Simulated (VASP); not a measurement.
# LiAlH4 (P6/mmm) in VASP: a series of runs

The runs below take LiAlH4 through single point, relaxation of cell and atoms, with PBE.

Everything below comes from runs of VASP 6.6.1. Logs are shortened: lines on timing, memory, paths and dates and some standing lists are left out, and cuts for length are marked.

## (1) The cell of the first run

It takes space group P6/mmm (No. 191, hexagonal). Conventional cell: a = 3.462 Å, b = 3.462 Å, c = 5.671 Å, α = 90.00°, β = 90.00°, γ = 120.00°. Li (site symmetry 6/mmm) is surrounded by 12 H at 2.04 Å. Al (site symmetry 6/mmm) is surrounded by 2 Li at 2.84 Å and 12 H at 3.14 Å. H (site symmetry 3m) is surrounded by 1 H at 0.82 Å.

The cell was built by a generator and needn't be a form met in nature.

## (2) Single point, PBE (random cell by space group and Wyckoff sites (P6/mmm, No. 191))

The input, INCAR:

```
PREC     = Accurate       # precision mode
ENCUT    = 520            # plane-wave cutoff, eV
EDIFF    = 1E-6           # SCF threshold, eV
ISMEAR   = 0              # smearing method
SIGMA    = 0.1            # smearing width, eV
LREAL    = F              # projectors in reciprocal space
LASPH    = T              # aspherical terms in the spheres
NELM     = 100            # most SCF steps
ALGO     = Normal         # electronic algorithm
ISIF     = 2              # what is computed and relaxed
LWAVE    = F              # write WAVECAR
LCHARG   = F              # write CHGCAR
GGA      = PE             # functional
NBANDS   = 14             # bands
```

The input, KPOINTS:

```
regular mesh
0
Gamma
  6 6 4
```

The input, POSCAR:

```
LiAlH4
1.0
    3.4621111612      0.0000000000      0.0000000000
   -1.7310555806      2.9982762163      0.0000000000
    0.0000000000      0.0000000000      5.6708115098
Li Al H
1 1 4
Direct
    0.0000000000      0.0000000000      0.5000000000
    0.0000000000      0.0000000000      0.0000000000
    0.3333333333      0.6666666667      0.4279498215
    0.6666666667      0.3333333333      0.4279498215
    0.6666666667      0.3333333333      0.5720501785
    0.3333333333      0.6666666667      0.5720501785
```

Potentials or basis: VASP PAW PBE potentials, release 64 (Li_sv, Al, H).

Run with:

```
cat potpaw_PBE.64/Li_sv/POTCAR potpaw_PBE.64/Al/POTCAR potpaw_PBE.64/H/POTCAR > POTCAR
mpirun -np 1 vasp_std > vasp.out
```

OUTCAR:

```text
PREC = Accurate
   ENCUT = 520
   EDIFF = 1E-6
   ISMEAR = 0
   LREAL = F
   LASPH = T
   NELM = 100
   ISIF = 2
   GGA = PE

 ion  position               nearest neighbor table
   1  0.000  0.000  0.500-   2 2.84   2 2.84
   2  0.000  0.000  0.000-   1 2.84   1 2.84
   3  0.333  0.667  0.428-   6 0.82
   4  0.667  0.333  0.428-   5 0.82
   5  0.667  0.333  0.572-   4 0.82
   6  0.333  0.667  0.572-   3 0.82

  LATTYP: Found a hexagonal cell.
 ALAT       =     3.4621111612
 C/A-ratio  =     1.6379634407

  Lattice vectors:

 A1 = (   3.4621111612,   0.0000000000,   0.0000000000)
 A2 = (  -1.7310555806,   2.9982762163,   0.0000000000)
 A3 = (   0.0000000000,   0.0000000000,   5.6708115098)

Analysis of symmetry for initial positions (statically):
=====================================================================
 Subroutine PRICEL returns:
 Original cell was already a primitive cell.

 Routine SETGRP: Setting up the symmetry group for a
 hexagonal supercell.

 Subroutine GETGRP returns: Found 24 space group operations
 (whereof 24 operations were pure point group operations)
 out of a pool of 24 trial point group operations.

The static configuration has the point symmetry D_6h.

Analysis of symmetry for dynamics (positions and initial velocities):
=====================================================================
 Subroutine PRICEL returns:
 Original cell was already a primitive cell.

 Routine SETGRP: Setting up the symmetry group for a
 hexagonal supercell.

 Subroutine GETGRP returns: Found 24 space group operations
 (whereof 24 operations were pure point group operations)
 out of a pool of 24 trial point group operations.

The dynamic configuration has the point symmetry D_6h.

 Subroutine INISYM returns: Found 24 space group operations
 (whereof 24 operations are pure point group operations),
 and found     1 'primitive' translations

----------------------------------------------------------------------------------------

                                     Primitive cell

  volume of cell :      58.8651

  direct lattice vectors                    reciprocal lattice vectors
     3.462111161  0.000000000  0.000000000     0.288841101  0.166762487  0.000000000
    -1.731055581  2.998276216  0.000000000     0.000000000  0.333524975  0.000000000
     0.000000000  0.000000000  5.670811510     0.000000000  0.000000000  0.176341604

  length of vectors
     3.462111161  3.462111161  5.670811510     0.333524975  0.333524975  0.176341604
[... 102 lines left out ...]
   IALGO  =     38    algorithm
   IMIX   =      4    mixing-type and parameters
     AMIX     =   0.40;   BMIX     =  1.00
     AMIX_MAG =   1.60;   BMIX_MAG =  1.00
  volume/ion in A,a.u.               =       9.81        66.21
  Fermi-wavevector in a.u.,A,eV,Ry     =   0.906683  1.713383 11.185000  0.822074
  Thomas-Fermi vector in A             =   2.030400
   LORBIT       =      0    0 simple, 1 ext, 2 COOP (PROOUT), +10 PAW based schemes
   GGA     = PE    functional components
   LHFCALC =     F    Hartree Fock is set to
   AEXX    =    0.0000 exact exchange contribution
   IVDW    =     0    specifies the selected vdW correction
   LEPSILON=     F    determine dielectric tensor
   LRPA    =     F    only Hartree local field effects (RPA)
 non-spin polarized calculation
 Gauss-broadening in eV      SIGMA  =   0.10
  energy-cutoff  :      520.00
  volume of cell :       58.87
 maximum number of plane-waves:      1617
 NGX is ok and might be reduce to    28
   NGX = 13   NGY = 13   NGZ = 21

 number of electron      10.0000002 magnetization

 Free energy of the ion-electron system (eV)
  ---------------------------------------------------
  ext. energy  EPLUGINS =         0.00000000
  ---------------------------------------------------
  free energy    TOTEN  =       -17.52160621 eV

  energy without entropy =      -17.51882917  energy(sigma->0) =      -17.52021769

 E-fermi :   2.7659     XC(G=0):  -8.4378

 val. band max:        2.7539771154   @ k =   0.5000  -0.0000   0.0000
 cond. band min:       2.8047092209   @ k =   0.3333   0.3333   0.0000
 fundamental gap:      0.0507321055
 Fermi energy:         2.7659005233

 k-point     1 :       0.0000    0.0000    0.0000
  band No.  band energies     occupation
      1     -45.0525      2.00000
      2      -9.0535      2.00000
      3      -3.0467      2.00000
      4      -1.9055      2.00000
      5      -0.8072      2.00000
      6       9.0668      0.00000
      7       9.0668      0.00000
      8       9.1602      0.00000
      9       9.6181      0.00000
     10      11.0161      0.00000
     11      11.0161      0.00000
     12      11.8994      0.00000
     13      11.8994      0.00000
     14      12.6158      0.00000
[... 326 lines left out ...]
      1     -45.0477      2.00000
      2      -6.2566      2.00000
      3      -6.2566      2.00000
      4       0.2134      2.00000
      5       1.8596      2.00000
      6       1.8596      2.00000
      7       3.0534      0.00005
      8       8.1949      0.00000
      9       8.1949      0.00000
     10       9.1013      0.00000
     11       9.1013      0.00000
     12       9.4145      0.00000
     13       9.9557      0.00000
     14      13.0355      0.00000

------------------------ aborting loop because EDIFF is reached ----------------------------------------

  FORCE on cell =-STRESS in cart. coord.  units (eV):
  Direction    XX          YY          ZZ          XY          YZ          ZX
  --------------------------------------------------------------------------------------
  -------------------------------------------------------------------------------------
  Total       -0.1910923     -0.1910923     -0.0974625      0.0000000      0.0000000     -0.0000000
  in kB       -5.2011083     -5.2011083     -2.6527135      0.0000000      0.0000000     -0.0000000
  external PRESSURE =      -4.3516434 kB  Pullay stress =       0.0000000 kB

 VOLUME and BASIS-vectors are now :
 -----------------------------------------------------------------------------
  energy-cutoff  :      520.00
  volume of cell :       58.87
      direct lattice vectors                 reciprocal lattice vectors
     3.462111161  0.000000000  0.000000000     0.288841101  0.166762487  0.000000000
    -1.731055581  2.998276216  0.000000000     0.000000000  0.333524975  0.000000000
     0.000000000  0.000000000  5.670811510     0.000000000  0.000000000  0.176341604

 POSITION                                       TOTAL-FORCE (eV/Angst)
 -----------------------------------------------------------------------------------
      0.00000      0.00000      2.83541         0.000000      0.000000      0.000000
      0.00000      0.00000      0.00000         0.000000      0.000000      0.000000
     -0.00000      1.99885      2.42682        -0.000000      0.000000      0.000363
      1.73106      0.99943      2.42682         0.000000     -0.000000      0.000363
      1.73106      0.99943      3.24399         0.000000     -0.000000     -0.000363
     -0.00000      1.99885      3.24399        -0.000000      0.000000     -0.000363
 -----------------------------------------------------------------------------------
    total drift:                                0.000000      0.000000      0.000000

  FREE ENERGIE OF THE ION-ELECTRON SYSTEM (eV)
  ---------------------------------------------------
  free  energy   TOTEN  =       -17.5216062089 eV

  energy  without entropy=      -17.5188291725  energy(sigma->0) =      -17.52021769
```

OSZICAR:

```text
N       E                     dE             d eps       ncg     rms          rms(c)
DAV:   1     0.158505436957E+02    0.15851E+02   -0.40447E+03   588   0.620E+02
DAV:   2    -0.147144402030E+02   -0.30565E+02   -0.29413E+02   764   0.128E+02
DAV:   3    -0.183817927800E+02   -0.36674E+01   -0.36384E+01  1138   0.266E+01
DAV:   4    -0.184257814683E+02   -0.43989E-01   -0.43896E-01   662   0.388E+00
DAV:   5    -0.184267676075E+02   -0.98614E-03   -0.98599E-03   878   0.498E-01    0.544E+00
DAV:   6    -0.177289620691E+02    0.69781E+00   -0.78246E-01   660   0.287E+00    0.294E+00
DAV:   7    -0.175227216409E+02    0.20624E+00   -0.49673E-01   708   0.291E+00    0.522E-01
DAV:   8    -0.175212873978E+02    0.14342E-02   -0.43604E-02   704   0.112E+00    0.147E-01
DAV:   9    -0.175215659268E+02   -0.27853E-03   -0.23166E-03   850   0.234E-01    0.594E-02
DAV:  10    -0.175216068925E+02   -0.40966E-04   -0.21870E-04   696   0.753E-02    0.144E-02
DAV:  11    -0.175216062089E+02    0.68364E-06   -0.56783E-06   756   0.137E-02
   1 F= -.17521606E+02 E0= -.17520218E+02  d E =-.277704E-02
```

stdout:

```text
POSCAR found type information on POSCAR LiAlH
 POSCAR found :  3 types and       6 ions
 scaLAPACK will be used
 LDA part: xc-table for (Slater+PW92), standard interpolation
 POSCAR, INCAR and KPOINTS ok, starting setup
 FFT: planning ... GRIDC
 FFT: planning ... GRID_SOFT
 FFT: planning ... GRID
 WAVECAR not read
 entering main loop
```

It took 13 s on 1 thread of Intel Xeon Platinum 8488C (Sapphire Rapids), shared host; peak memory 0.17 GiB.

What came out:

```
Free energy            : -17.5216 eV
Band gap on the k mesh : none (metal or under the smearing width)
```

Caveat: the cutoff is under 1.25 times the usual one of these potentials, so pressure, stress and relaxed cells hold a basis-set (Pulay) error.

## (3) Relaxation of cell and atoms, PBE (random cell by space group and Wyckoff sites (P6/mmm, No. 191))

The input, INCAR:

```
SYSTEM = LiAlH4
PREC     = Accurate       ! precision mode
ENCUT    = 600            ! plane-wave cutoff, eV
EDIFF    = 1E-7           ! SCF threshold, eV
ISMEAR   = 0              ! smearing method
SIGMA    = 0.1            ! smearing width, eV
LREAL    = .FALSE.        ! projectors in reciprocal space
LASPH    = .TRUE.         ! aspherical terms in the spheres
NELM     = 100            ! most SCF steps
ALGO     = Normal         ! electronic algorithm
ISIF     = 3              ! what is computed and relaxed
LWAVE    = .FALSE.        ! write WAVECAR
LCHARG   = .FALSE.        ! write CHGCAR
GGA      = PE             ! functional
IBRION   = 2              ! ionic algorithm
NSW      = 90             ! ionic steps
EDIFFG   = -0.04          ! ionic threshold
```

The input, KPOINTS:

```
regular mesh
0
G
  6 6 4
  0 0 0
```

The input, POSCAR:

```
LiAlH4
1.0
    4.9270201800      0.0000000000      0.0000000000
   -2.4635100900      4.2669246400      0.0000000000
    0.0000000000      0.0000000000      5.6490379500
Li Al H
1 1 4
Direct
    0.0000000000      0.0000000000      0.5000000000
    0.0000000000      0.0000000000      0.0000000000
    0.3333333300      0.6666666700      0.4036552900
    0.6666666700      0.3333333300      0.4036552900
    0.6666666700      0.3333333300      0.5963447100
    0.3333333300      0.6666666700      0.5963447100
```

Potentials or basis: VASP PAW PBE potentials, release 64 (Li_sv, Al, H).

Run with:

```
cat potpaw_PBE.64/Li_sv/POTCAR potpaw_PBE.64/Al/POTCAR potpaw_PBE.64/H/POTCAR > POTCAR
mpirun -np 1 vasp_std > vasp.out
```

Wall time 10 min (1 thread of Intel Xeon Platinum 8488C (Sapphire Rapids), shared host); peak memory 0.3 GiB.

It converged, with:

```yaml
Free_energy: -17.5333 eV
Relaxed_volume: 9.72 Å³/atom
Relaxed_cell: a = 3.449 Å, b = 3.449 Å, c = 5.660 Å, α = 90.00°, β = 90.00°, γ = 120.00°
Space_group_after_relaxing_to_0.05_Å: P6/mmm (No. 191)
Energy_gained_by_relaxing: 436.8 meV/atom
Ionic_steps: 39
Pressure_after_relaxing: -0.1 GPa
Band_gap_on_the_k_mesh: none (metal or under the smearing width)
```

Forces in eV/Å, atoms in the order of the input:
```
Li   0.000  0.000  0.000
Al   0.000  0.000  0.000
H    0.000  0.000 -0.003
H    0.000  0.000 -0.003
H    0.000  0.000  0.003
H    0.000  0.000  0.003
```

Step by step:
| step | energy change (eV) | largest force (eV/Å) | pressure (GPa) | volume (Å³) |
| --- | --- | --- | --- | --- |
| 1 | 0.0000 | 3.2675 | -5.62 | 118.76 |
| 2 | -1.4292 | 1.4761 | 0.89 | 107.18 |
| 3 | -1.4980 | 0.3221 | -0.81 | 108.94 |
| 4 | -1.5004 | 0.1044 | -0.59 | 108.68 |
| 5 | -1.4996 | 0.0719 | -0.41 | 108.49 |
| 6 | -1.5533 | 0.2216 | -0.55 | 107.08 |
| 7 | -1.6877 | 0.7209 | -0.83 | 102.69 |
| 8 | -1.8416 | 2.0469 | -0.86 | 93.25 |
| 9 | -1.8578 | 1.9598 | -0.98 | 92.99 |
| 10 | -1.9037 | 1.7095 | -1.33 | 92.20 |
| 11 | -1.9844 | 1.2576 | -2.00 | 90.59 |
| 12 | -2.1080 | 0.5136 | -3.18 | 87.25 |
| 13 | -2.2061 | 0.5325 | -4.29 | 80.12 |
| 14 | -2.2029 | 0.3519 | -4.24 | 81.76 |
| 15 | -2.2225 | 0.3289 | -4.12 | 80.48 |
| 16 | -2.2697 | 0.2087 | -3.44 | 76.63 |
| 17 | -2.2664 | 0.0756 | -1.53 | 69.04 |
| 18 | -2.2946 | 0.1528 | -2.81 | 73.44 |
| 19 | -2.2955 | 0.1442 | -2.68 | 72.90 |
| 20 | -2.3137 | 0.0425 | -2.48 | 72.68 |
| 21 | -2.3362 | 0.4862 | -2.01 | 72.18 |
| 22 | -2.3346 | 1.5580 | -0.91 | 71.10 |
| 23 | -2.3440 | 0.7560 | -1.79 | 71.85 |
| 24 | -2.3612 | 0.7156 | -1.85 | 71.56 |
| 25 | -2.4101 | 0.6475 | -1.94 | 70.68 |
| 26 | -2.4919 | 0.5392 | -1.95 | 68.85 |
| 27 | -2.5245 | 0.5164 | -0.87 | 64.97 |
| 28 | -2.5357 | 0.5463 | -1.38 | 66.35 |
| 29 | -2.5568 | 0.0354 | -2.21 | 65.96 |
| 30 | -2.5574 | 0.1409 | -2.36 | 65.88 |
| 31 | -2.5704 | 0.1249 | -2.17 | 64.97 |
| 32 | -2.6012 | 0.0777 | -1.49 | 62.28 |
| 33 | -2.6164 | 0.0128 | 0.43 | 57.12 |
| 34 | -2.6194 | 0.0135 | -0.24 | 58.66 |
| 35 | -2.6194 | 0.0110 | -0.18 | 58.51 |
| 36 | -2.6200 | 0.0651 | -0.02 | 58.44 |
| 37 | -2.6200 | 0.0745 | 0.00 | 58.43 |
| 38 | -2.6203 | 0.0543 | -0.03 | 58.40 |
| 39 | -2.6207 | 0.0026 | -0.09 | 58.31 |

Final structure:
```cif
data_structure
_symmetry_space_group_name_H-M 'P 1'
_symmetry_Int_Tables_number 1
_cell_length_a 3.4490
_cell_length_b 3.4490
_cell_length_c 5.6604
_cell_angle_alpha 90.000
_cell_angle_beta 90.000
_cell_angle_gamma 120.000
_cell_volume 58.31
loop_
_atom_site_label
_atom_site_type_symbol
_atom_site_fract_x
_atom_site_fract_y
_atom_site_fract_z
_atom_site_occupancy
Li1 Li 0.00000 0.00000 0.50000 1
Al1 Al 0.00000 0.00000 0.00000 1
H1 H 0.33333 0.66667 0.42784 1
H2 H 0.66667 0.33333 0.42784 1
H3 H 0.66667 0.33333 0.57216 1
H4 H 0.33333 0.66667 0.57216 1
```

Levels at points of the mesh, in eV from the Fermi level:
```tsv
k point	band 3	band 4	band 5	band 6	band 7	band 8
(0.00, 0.00, 0.00)	-5.84	-4.62	-3.61	6.37	6.37	6.42
(0.50, 0.00, 0.00)	-7.86	-2.91	-1.21	-0.01	0.80	3.24
(0.00, 0.00, 0.50)	-6.93	-4.62	0.09	0.66	7.27	7.27
(0.50, 0.00, 0.50)	-7.80	-3.43	-2.24	1.06	3.97	4.26
```

Caveat: the cutoff is under 1.25 times the usual one of these potentials, so pressure, stress and relaxed cells hold a basis-set (Pulay) error; the volume moved by over 15 % at a fixed basis, so the end points are rough.
